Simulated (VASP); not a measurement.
All values below come from PBE GGA, VASP's PBE PAW potentials (set 64) (plane waves; VASP).

Input for VASP

KPOINTS:
```
Automatic mesh
0
gamma
14 14 14
```

### INCAR
```
SYSTEM=Al
PREC=Accurate; ENCUT=480; LREAL=F
LASPH=T
EDIFF=1E-7; NELM=100; ALGO=Normal
ISMEAR=1; SIGMA=0.1
GGA=PE
ISIF=2
LWAVE=F; LCHARG=F
```

**POSCAR**
```
Al
1
    0.0201771778     2.0177177769     2.0177177769
    2.0177177769     0.0201771778     2.0177177769
    2.0378949546     2.0378949546     0.0000000000
Al
1
Direct
  0.0000000000   0.0000000000   0.0000000000
```

POTCAR, in this order: Al (PBE.64 set). Program: vasp_std.

The resulting files:

### OUTCAR
```
 ion  position               nearest neighbor table
   1  0.000  0.000  0.000-
  LATTYP: Found a body centered orthorhombic cell.
 ALAT       =     2.8249490066
 B/A-ratio  =     1.0202020202
 C/A-ratio  =     1.4284985479
 Subroutine PRICEL returns:
 Original cell was already a primitive cell.
 Subroutine GETGRP returns: Found  8 space group operations
The static configuration has the point symmetry D_2h.
The dynamic configuration has the point symmetry D_2h.
 Subroutine INISYM returns: Found  8 space group operations
 Subroutine IBZKPT returns following result:
 Found    428 irreducible k-points:

 Following reciprocal coordinates:
            Coordinates               Weight
  0.000000  0.000000  0.000000      1.000000
  0.071429 -0.000000  0.000000      4.000000
  0.142857 -0.000000  0.000000      4.000000
  0.214286 -0.000000  0.000000      4.000000
  0.285714 -0.000000  0.000000      4.000000
  0.357143 -0.000000  0.000000      4.000000
  0.428571 -0.000000  0.000000      4.000000
  0.500000 -0.000000  0.000000      2.000000
  0.071429  0.071429  0.000000      2.000000
  0.142857  0.071429  0.000000      4.000000
  0.214286  0.071429  0.000000      4.000000
  0.285714  0.071429  0.000000      4.000000
  0.357143  0.071429  0.000000      4.000000
  0.428571  0.071429  0.000000      4.000000
  0.500000  0.071429  0.000000      4.000000
 -0.428571  0.071429  0.000000      4.000000
 -0.357143  0.071429  0.000000      4.000000
 -0.285714  0.071429  0.000000      4.000000
 -0.214286  0.071429  0.000000      4.000000
 -0.142857  0.071429  0.000000      4.000000
 -0.071429  0.071429  0.000000      2.000000
  0.142857  0.142857  0.000000      2.000000
  0.214286  0.142857  0.000000      4.000000
...
```

**OSZICAR**
```
       N       E                     dE             d eps       ncg     rms          rms(c)
DAV:   1    -0.171458122069E+01   -0.17146E+01   -0.77443E+02  4580   0.296E+02
DAV:   2    -0.374462465427E+01   -0.20300E+01   -0.18278E+01  5570   0.295E+01
DAV:   3    -0.376108502505E+01   -0.16460E-01   -0.16425E-01  5680   0.318E+00
DAV:   4    -0.376114333455E+01   -0.58310E-04   -0.58309E-04  5650   0.178E-01
DAV:   5    -0.376114368600E+01   -0.35146E-06   -0.35153E-06  5800   0.114E-02    0.131E+00
DAV:   6    -0.374785656833E+01    0.13287E-01   -0.16822E-03  5035   0.311E-01    0.765E-01
DAV:   7    -0.373818440724E+01    0.96722E-02   -0.50337E-03  4920   0.503E-01    0.147E-01
DAV:   8    -0.373817975919E+01    0.46480E-05   -0.24806E-05  5365   0.531E-02    0.698E-03
DAV:   9    -0.373817827966E+01    0.14795E-05   -0.99874E-07  5345   0.689E-03    0.123E-03
DAV:  10    -0.373817789657E+01    0.38309E-06   -0.58193E-09  4350   0.812E-04    0.792E-04
DAV:  11    -0.373817782261E+01    0.73957E-07   -0.30690E-10  2650   0.164E-04
   1 F= -.37381778E+01 E0= -.37381381E+01  d E =-.119280E-03
```

OUTCAR:
```
------------------------ aborting loop because EDIFF is reached ----------------------------------------
  FORCE on cell =-STRESS in cart. coord.  units (eV):
  Direction    XX          YY          ZZ          XY          YZ          ZX
  --------------------------------------------------------------------------------------
  Total       -0.0053361     -0.0053361      0.0398185      0.0054254      0.0000000      0.0000000
  in kB       -0.5204392     -0.5204392      3.8835372      0.5291415      0.0000000      0.0000000
  external PRESSURE =       0.9475529 kB  Pullay stress =       0.0000000 kB
  volume of cell :       16.43
      direct lattice vectors                 reciprocal lattice vectors
     0.020177178  2.017717777  2.017717777    -0.250307804  0.250307804  0.247804726
     2.017717777  0.020177178  2.017717777     0.250307804 -0.250307804  0.247804726
     2.037894955  2.037894955  0.000000000     0.245351213  0.245351213 -0.247804726
 POSITION                                       TOTAL-FORCE (eV/Angst)
 -----------------------------------------------------------------------------------
      0.00000      0.00000      0.00000         0.000000      0.000000      0.000000
 -----------------------------------------------------------------------------------
    total drift:                                0.000000      0.000000      0.000000
  FREE ENERGIE OF THE ION-ELECTRON SYSTEM (eV)
  ---------------------------------------------------
  free  energy   TOTEN  =        -3.7381778226 eV

  energy  without entropy=       -3.7380585427  energy(sigma->0) =       -3.73813806
```
(Selected blocks of OUTCAR.)

### OUTCAR
```
 val. band max:        7.9800517853   @ k =  -0.3571   0.4286   0.2143

 cond. band min:       7.9944650887   @ k =  -0.3571   0.4286   0.1429


 Fermi energy:         7.9941569775

 k-point     1 :       0.0000    0.0000    0.0000
  band No.  band energies     occupation
      1      -3.1193      2.00000
      2      20.3765      0.00000
      3      20.6785      0.00000
      4      21.0103      0.00000
      5      21.8706      0.00000

 k-point     2 :       0.0714   -0.0000    0.0000
  band No.  band energies     occupation
      1      -2.9784      2.00000
      2      18.7938      0.00000
      3      19.9146      0.00000
      4      20.3100      0.00000
      5      22.5555      0.00000

 k-point     3 :       0.1429   -0.0000    0.0000
  band No.  band energies     occupation
      1      -2.5563      2.00000
      2      15.8891      0.00000
      3      19.2796      0.00000
      4      19.6487      0.00000
      5      22.6692      0.00000

 k-point     4 :       0.2143   -0.0000    0.0000
  band No.  band energies     occupation
      1      -1.8557      2.00000
      2      13.0438      0.00000
      3      18.8173      0.00000
      4      19.1627      0.00000
      5      22.4255      0.00000

 k-point     5 :       0.2857   -0.0000    0.0000
  band No.  band energies     occupation
      1      -0.8807      2.00000
      2      10.3669      0.00000
      3      18.5753      0.00000
      4      18.8961      0.00000
      5      22.0510      0.00000

 k-point     6 :       0.3571   -0.0000    0.0000
  band No.  band energies     occupation
      1       0.3631      2.00000
      2       7.8961      2.04599
      3      18.5653      0.00000
      4      18.8597      0.00000
      5      20.8933      0.00000

 k-point     7 :       0.4286   -0.0000    0.0000
  band No.  band energies     occupation
      1       1.8677      2.00000
      2       5.6519      2.00000
      3      18.7913      0.00000
...
```

The compound is Al in the fcc structure. This cell was strained or had an atom moved on purpose.
